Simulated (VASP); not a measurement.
Consider the following.

```yaml
crystal:
  lattice:
    - [0.00000, 3.03761, 3.03761]
    - [3.03761, 0.00000, 3.03761]
    - [3.03761, 3.03761, 0.00000]
  atoms:
    - { symbol: Mg, position: [0.25000, 0.25000, 0.25000] }
    - { symbol: Mg, position: [0.75000, 0.75000, 0.75000] }
    - { symbol: Si, position: [0.00000, 0.00000, 0.00000] }
```

The numbers are results of r2SCAN meta-GGA, VASP's PBE PAW potentials (set 64) (plane waves; VASP), not measurements. Run with 480 eV cut-off, 6×6×6 Γ-centred mesh, Gaussian smearing of 0.050 eV, potentials Mg Si.

### Question
Give the stress tensor in GPa (positive for a compressed cell).

### Answer

```
9.21  0.00  0.00
0.00  9.21  0.00
0.00  0.00  9.21
```
The pressure is its mean diagonal, 9.21 GPa.

The compound is Mg2Si in the antifluorite structure. This cell was strained or had an atom moved on purpose.
